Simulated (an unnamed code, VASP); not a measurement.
# Ga4SbP3 in two plane-wave programs, part 2 of 2

One calculation is typed for both programs; each brings its own data sets. How far apart do they land? The cell is generated by rule, not measured, and may not be a known phase. The cell is taken from a series of runs on this material, whose earlier steps may have relaxed, scaled, displaced or heated it; both programs get it as it stands.

VASP 6.6.1 and the unnamed code.

So far. Step 2 (VASP: single point, HSE06): The run ends at a pressure of 3.39 GPa, with forces up to 0.086 eV/Å.

The structure was built from a prototype and need not be the compound's stable phase.

**3. The unnamed code: single point, HSE06**

Level of this step: the unnamed code beside VASP: Kohn-Sham DFT, plane waves, HSE06 (unnamed code).

The unnamed code runs on its PAW soft_1 files.

The same cell, functional, mesh and smearing now go to the unnamed code, which takes its cutoff from its data sets.

Contents of input.yaml:

```yaml
crystal:
  lattice:
    - [0.0, 5.5622838316, -5.5622838316]
    - [5.5668699055, 5.5563715442, -0.0059122874]
    - [5.5668699055, 0.0059122874, -5.5563715442]
  atoms:
    - { symbol: Ga, position: [0.0150807032, -0.0150807032, -0.0150807032] }
    - { symbol: Ga, position: [0.0071999267, 0.5063927599, 0.0063927599] }
    - { symbol: Ga, position: [0.4800145535, 0.5063927599, 0.0063927599] }
    - { symbol: Ga, position: [0.4984583554, 0.0015416446, 0.0015416446] }
    - { symbol: Ga, position: [0.0150807032, 0.4849192968, 0.4849192968] }
    - { symbol: Ga, position: [0.0071999267, 0.0063927599, 0.5063927599] }
    - { symbol: Ga, position: [0.4800145535, 0.0063927599, 0.5063927599] }
    - { symbol: Ga, position: [0.4984583554, 0.5015416446, 0.5015416446] }
    - { symbol: Sb, position: [0.8747038156, 0.3752961844, 0.8752961844] }
    - { symbol: P, position: [0.8748706443, 0.8747555913, 0.8747555913] }
    - { symbol: P, position: [0.375618173, 0.8747555913, 0.8747555913] }
    - { symbol: P, position: [0.3740538283, 0.3759461717, 0.8759461717] }
    - { symbol: Sb, position: [0.8747038156, 0.8752961844, 0.3752961844] }
    - { symbol: P, position: [0.8748706443, 0.3747555913, 0.3747555913] }
    - { symbol: P, position: [0.375618173, 0.3747555913, 0.3747555913] }
    - { symbol: P, position: [0.3740538283, 0.8759461717, 0.3759461717] }
kpoints:
  mp_grid: { grid: [2, 2, 2] }
hamiltonian:
  xc: hse06
  pseudopotentials: { kind: paw, paw: { folder: soft_1 } }
scf:
  occupations: { method: fermi_dirac, width: 0.03 }
  n_extra_bands: 9
output:
  eigenvalues: true
```

Launch:

```sh
$ dft run input.yaml --threads 4 --pin off --max-ram 17510MiB --backend cpu --events-out ev --progress --plain --runs-dir out
```

Numbers of over 12 decimals in the logs are rounded to 6 here.

What it wrote:

```text
scf.n_extra_bands = 9 over 82 filled bands (N_el = 164.0): the run solves 91 bands
Engine: dft, aarch64-unknown-linux-gnu
Pseudopotentials: kind: paw
Pseudopotential: Ga, paw, valence charge 13, recommended cutoff 420 eV (normal), soft_1/Ga.paw
Pseudopotential: Sb, paw, valence charge 15, recommended cutoff 420 eV (normal), soft_1/Sb.paw
Pseudopotential: P, paw, valence charge 5, recommended cutoff 420 eV (normal), soft_1/P.paw
Functional definition: HSE06
  parameter a = 0.25
  parameter omega = 0.11/bohr
  exchange = pbe_x - a*pbe_x_sr(omega) + a*exact_x_sr(omega)
  correlation = pbe_c
Crystal: 16 atoms, lattice volume = 343.735 Å³
Basis set: ecut = 420 eV, 6735 PW (Γ)
Bands: 91, of which v1, the nominal top of the filled ones, is band 82 counted from 1 (81 counted from 0)
Symmetry: 8 space group operations
Space group: Amm2 (ITA 38), of the structure as read, at distance tolerance 7.0e-5 Å
k-points: 5 of 8
Non-local potential: Ga, projectors of the file, l = 0: 2, l = 1: 2, l = 2: 3, l = 3: 1
Non-local potential: Sb, projectors of the file, l = 0: 2, l = 1: 2, l = 2: 2, l = 3: 1
Non-local potential: P, projectors of the file, l = 0: 2, l = 1: 2, l = 2: 1
PAW form: soft (Blöchl's): semilocal exchange-correlation on the pseudo side does not see the compensation charge
PAW frozen core: Ga, regenerated for the run's functional, and the local potential with it (the file was generated under x = pbe(κ = 0.804, μ = 0.219515), c = pbe(β = 0.066725))
PAW frozen core: Sb, regenerated for the run's functional, and the local potential with it (the file was generated under x = pbe(κ = 0.804, μ = 0.219515), c = pbe(β = 0.066725))
PAW frozen core: P, regenerated for the run's functional, and the local potential with it (the file was generated under x = pbe(κ = 0.804, μ = 0.219515), c = pbe(β = 0.066725))
PAW one-centre angular grid: Ga, 590 points (default); XC on 64 Gauss nodes
PAW one-centre angular grid: Sb, 590 points (default); XC on 64 Gauss nodes
PAW one-centre angular grid: P, 110 points (default); XC on 64 Gauss nodes
Initial density: superposition of atomic densities (chi_scale 0.1, normalization cell, long waves kept (reshape's long-wave potential 0.01 eV rms))
Initial wavefunctions: pseudopotential atomic-orbital guess
Functional: x = pbe(κ = 0.804, μ = 0.219515), c = pbe(β = 0.066725), warm-up for x = pbe(κ = 0.804, μ = 0.219515) + 0.25 (exact − pbe) at short range (hse, ω = 0.207870 Å⁻¹), c = pbe(β = 0.066725); HSE06 as pw.x's `hse` composes it (authors' and Libxc's form: `xc: wpbeh`)
SCF iter   1: F=—  HF=-47771.074241 eV  |F-HF|=—  |Δ(HF+E_count)|=         —  Δρ=4.33e-2  dr2=5.37e0  ethr=1.00e-1  ⟨swp⟩=5.0  Hψ=1284  notcnv=0
preconditioner: auto → none  [insulator: Δε(μ)=0.394 eV  Ē_g=12.903 eV  σ=0.030 eV  W_gap=1.00  n_scr=64 (ndim 8)  ℏωp=24.0 eV  f_vac=0.000  D(μ)=0.02/eV (n_scr^D=0)]
SCF iter   2: F=—  HF=-47770.596033 eV  |F-HF|=—  |Δ(HF+E_count)|=   4.78e-1  Δρ=2.31e-2  dr2=1.18e0  ethr=3.28e-3  ⟨swp⟩=5.8  Hψ=1250  notcnv=0  defer=1
SCF iter   3: F=—  HF=-47770.609038 eV  |F-HF|=—  |Δ(HF+E_count)|=   1.30e-2  Δρ=7.82e-3  dr2=4.49e-1  ethr=7.20e-4  ⟨swp⟩=5.4  Hψ=1273  notcnv=0  defer=3
SCF iter   4: F=—  HF=-47770.523584 eV  |F-HF|=—  |Δ(HF+E_count)|=   8.55e-2  Δρ=2.48e-3  dr2=8.07e-2  ethr=2.74e-4  ⟨swp⟩=6.4  Hψ=1239  notcnv=0  defer=3
iter 5 solved again at ethr=1.08e-6 eV; its pass at ethr=4.92e-5 eV (dr2=1.77e-3 eV) is discarded
SCF iter   5: F=—  HF=-47770.509900 eV  |F-HF|=—  |Δ(HF+E_count)|=   1.37e-2  Δρ=9.26e-4  dr2=1.96e-3  ethr=1.08e-6  ⟨swp⟩=6.0  Hψ=2613  notcnv=0  defer=1
SCF iter   6: F=—  HF=-47770.509928 eV  |F-HF|=—  |Δ(HF+E_count)|=   2.75e-5  Δρ=3.91e-4  dr2=2.17e-4  ethr=1.08e-6  ⟨swp⟩=3.6  Hψ=987  notcnv=0  defer=1
SCF iter   7: F=—  HF=-47770.510066 eV  |F-HF|=—  |Δ(HF+E_count)|=   1.39e-4  Δρ=9.11e-5  dr2=4.47e-5  ethr=1.32e-7  ⟨swp⟩=4.4  Hψ=1216  notcnv=0  defer=1
SCF iter   8: F=-47770.510062 eV  HF=-47770.510062 eV  |F-HF|=1.72e-7  |Δ(HF+E_count)|=   4.36e-6  Δρ=3.04e-5  dr2=2.68e-6  ethr=2.72e-8  ⟨swp⟩=4.4  Hψ=1223  notcnv=0  defer=1
SCF 1 stopped early in 8 iterations: F = -47770.510062 eV  dr2 = 2.68e-6
  greatest PAW one-centre occupation: 0.995 electrons in one spin orbital (limit 2), on the Sb atom at site 12 (counted from 0), in its partial waves of l = 2
Initial density: handed on by an earlier stage of this run
Initial wavefunctions: those handed on with the density
Functional: x = pbe(κ = 0.804, μ = 0.219515) + 0.25 (exact − pbe) at short range (hse, ω = 0.207870 Å⁻¹), c = pbe(β = 0.066725); HSE06 as pw.x's `hse` composes it (authors' and Libxc's form: `xc: wpbeh`)
Exchange kernel: α = 0.2500, screened, ω = 0.2079 Å⁻¹, Wigner–Seitz truncation, v(0) = 1024.3351 eV·Å³, q-mesh 2×2×2, nearest image of the exchange supercell L = 15.70 Å, pair-density grid 30×30×30, without the augmentation charges, whose exchange is taken in its separable form by FFT convolution over the k-point mesh (sized by the pseudopotential files, 45×45×45 at the most), smooth part of the exact exchange by density-matrix convolution
Frozen-core exchange: fock
SCF iter   1: F=—  HF=-47786.871352 eV  |F-HF|=—  |Δ(HF+E_count)|=         —  Δρ=1.38e-2  dr2=2.66e-1  ethr=1.63e-8  ⟨swp⟩=18.8  Hψ=3436  notcnv=1
preconditioner: auto → none  [insulator: Δε(μ)=0.989 eV  Ē_g=15.543 eV  σ=0.030 eV  W_gap=1.00  n_scr=64 (ndim 8)  ℏωp=24.0 eV  f_vac=0.022  D(μ)=0.00/eV (n_scr^D=0)]
[...]
SCF iter   4: F=—  HF=-47786.819958 eV  |F-HF|=—  |Δ(HF+E_count)|=   6.88e-2  Δρ=1.79e-3  dr2=4.88e-3  ethr=1.63e-8  ⟨swp⟩=7.4  Hψ=2377  notcnv=0  defer=1
SCF iter   5: F=—  HF=-47786.818436 eV  |F-HF|=—  |Δ(HF+E_count)|=   1.52e-3  Δρ=3.32e-4  dr2=4.16e-4  ethr=1.63e-8  ⟨swp⟩=5.0  Hψ=1823  notcnv=0
SCF iter   6: F=—  HF=-47786.819993 eV  |F-HF|=—  |Δ(HF+E_count)|=   1.56e-3  Δρ=2.39e-4  dr2=1.64e-4  ethr=1.63e-8  ⟨swp⟩=5.4  Hψ=1734  notcnv=0
SCF iter   7: F=-47786.819940 eV  HF=-47786.819943 eV  |F-HF|=2.53e-6  |Δ(HF+E_count)|=   5.02e-5  Δρ=2.78e-5  dr2=1.45e-5  ethr=1.63e-8  ⟨swp⟩=4.0  Hψ=1322  notcnv=0
SCF 2 stopped early in 7 iterations: F = -47786.819940 eV  dr2 = 1.45e-5
hybrid outer 1: dexx = +7.792e-2 eV, tail = 3.59e-4 eV
Exchange kernel: α = 0.2500, screened, ω = 0.2079 Å⁻¹, Wigner–Seitz truncation, v(0) = 1024.3351 eV·Å³, q-mesh 2×2×2, nearest image of the exchange supercell L = 15.70 Å, pair-density grid 30×30×30, without the augmentation charges, whose exchange is taken in its separable form by FFT convolution over the k-point mesh (sized by the pseudopotential files, 45×45×45 at the most), smooth part of the exact exchange by density-matrix convolution
Frozen-core exchange: fock
SCF iter   1: F=—  HF=-47786.817906 eV  |F-HF|=—  |Δ(HF+E_count)|=         —  Δρ=4.53e-5  dr2=1.39e-5  ethr=1.09e-6  ⟨swp⟩=9.6  Hψ=1128  notcnv=0
preconditioner: auto → none  [insulator: Δε(μ)=1.004 eV  Ē_g=15.349 eV  σ=0.030 eV  W_gap=1.00  n_scr=64 (ndim 8)  ℏωp=24.0 eV  f_vac=0.022  D(μ)=0.00/eV (n_scr^D=0)]
iter 2 solved again at ethr=4.98e-10 eV; its pass at ethr=5.98e-9 eV (dr2=8.16e-7 eV) is discarded
SCF iter   2: F=—  HF=-47786.817907 eV  |F-HF|=—  |Δ(HF+E_count)|=   1.11e-6  Δρ=1.43e-5  dr2=2.51e-6  ethr=4.98e-10  ⟨swp⟩=3.8  Hψ=2310  notcnv=0
SCF iter   3: F=—  HF=-47786.817920 eV  |F-HF|=—  |Δ(HF+E_count)|=   1.31e-5  Δρ=1.75e-5  dr2=1.49e-6  ethr=4.98e-10  ⟨swp⟩=6.0  Hψ=1557  notcnv=0  defer=2
SCF iter   4: F=—  HF=-47786.817920 eV  |F-HF|=—  |Δ(HF+E_count)|=   5.15e-7  Δρ=5.24e-6  dr2=1.25e-7  ethr=4.98e-10  ⟨swp⟩=4.0  Hψ=1091  notcnv=0
SCF iter   5: F=-47786.817920 eV  HF=-47786.817920 eV  |F-HF|=3.06e-8  |Δ(HF+E_count)|=   4.78e-7  Δρ=3.10e-6  dr2=5.49e-8  ethr=4.39e-11  ⟨swp⟩=6.0  Hψ=1519  notcnv=0  defer=4
SCF 3 converged in 5 iterations: F = -47786.817920 eV  dr2 = 5.49e-8
hybrid outer 2: dexx = +1.364e-5 eV, tail = 3.83e-7 eV, Δε = 2.78e-3 eV (about 1.03e-4 eV left of the loop's levels)
hybrid SCF converged: 2 outer / 12 inner (+8 warm-up), last move |dexx| = 1.36e-5 eV, tail = 3.83e-7 eV
Stability not checked: this state was not tested for a lower state beside it, because the functional holds exact exchange (a hybrid, or Hartree-Fock), whose exchange loop this test does not read (fock_operator; see scf.lower_state_search)
Free energy (F): -47786.817918 eV
Frozen-core exchange: fock
Harris-Foulkes:  -47786.817918 eV  (|F-HF|=3.06e-8)
Internal energy: -47786.817918 eV  (E = F + TS)
E sigma→0 (E₀):  -47786.817918 eV
Entropy (-TS):   -0.000000 eV (-0.000 meV/atom)
Fermi energy:    8.511814 eV
--- Per-component energies (eV) ---
  E_band       = -1136.274816
  E_kinetic    = 1637.920860
  E_local      = -16882.028208  (includes V_loc(G=0)·N_el)
  E_nonlocal   = 239.941928
  E_hartree    = 9661.995699
  E_xc         = -922.239526
  E_vxc        = -803.528581  (∫ρ·V_xc dr)
  E_exx        = -516.023168  (= α·E_x^exact, valence–valence)
  E_paw        = -28123.789160  (= ΣΔE_a)
  E_vpaw       = -3620.514337  (= ΣTr[D̂ρ^β])
  E_aug_tail   = -0.001312  (compensation charges beyond the density's cutoff)
  E_ewald      = -12883.089758
  E_core_change = 0.494728  (= ΣΔE_core)
  E_smearing   = -0.000000  (= −TS)
  E_closure    = -0.000000  (closes the sum)
  Σ components = -47786.817918   (vs F -47786.817918, Δ=7.28e-12)
--- Band table (eV; the first three rows and the last of 5) ---
  k-point 0: bands = [... 78 lower, 6.6844, 7.5334, 7.5887, 8.0100, 9.0141, 9.1561, 9.1640, 9.3414, ... 5 higher]
  k-point 1: bands = [... 78 lower, 6.8052, 6.8052, 6.8170, 6.8170, 9.7450, 9.7450, 10.2380, 10.2380, ... 5 higher]
  k-point 2: bands = [... 78 lower, 5.6021, 5.9458, 6.4932, 7.0977, 9.8089, 10.0538, 10.7237, 10.7663, ... 5 higher]
  k-point 4: bands = [... 78 lower, 6.1820, 6.1820, 6.3802, 6.3802, 9.9505, 9.9505, 10.8676, 10.8676, ... 5 higher]
```

Wall time 58 s (4 threads of Arm Neoverse V1, shared host); peak memory 3.8 GiB.

**4. Side by side**

Known differences besides the potentials themselves: exact exchange at q = 0 is treated differently, which shows on coarse meshes; VASP keeps PBE cores, the unnamed code makes them for the functional; the data sets hold 164 valence electrons in the unnamed code (on its PAW soft_1 files) and 144 in VASP; the cutoff is 420 eV in the unnamed code and 400 eV in VASP; VASP takes a coarser grid for exact exchange (PRECFOCK = Fast). Total energies have different zeros and are not compared.

Compared:

| quantity | unnamed code | VASP | difference |
| --- | --- | --- | --- |
| gap on the k mesh (eV) | 1.004 | 1.023 | -0.019 |

A gap on the mesh is an upper bound, since the band edges may lie between its points.

**5. Outcome**

| Property | Result |
| --- | --- |
| difference in gap on the k mesh (single point, HSE06) | -0.019 eV |

What this shows: The difference in gap on the k mesh is -0.019 eV (single point, HSE06), within the 0.08 eV picked in this series as the mark of a large difference. The data sets hold unlike numbers of valence electrons (164 in the unnamed code and 144 in VASP), so part of the differences may come from the potentials. Such differences can come from data sets, numerical settings and the points named under the comparisons, not from the functional's error against experiment.

[Lines on the potential files, build, host, timing and source positions are cut from VASP's logs without a mark.]

[Logs are printed without paths, hosts, clocks, repeated set-up lines and the standing remarks that a program may print on its own settings, such as how far it seeks lower states.]

[Hosts, paths, dates, database ids (printed as entryN), source tags and the programs' standing remarks are cut or masked in the printed files.]

[VASP runs that did not converge can be left out without a line of their own.]
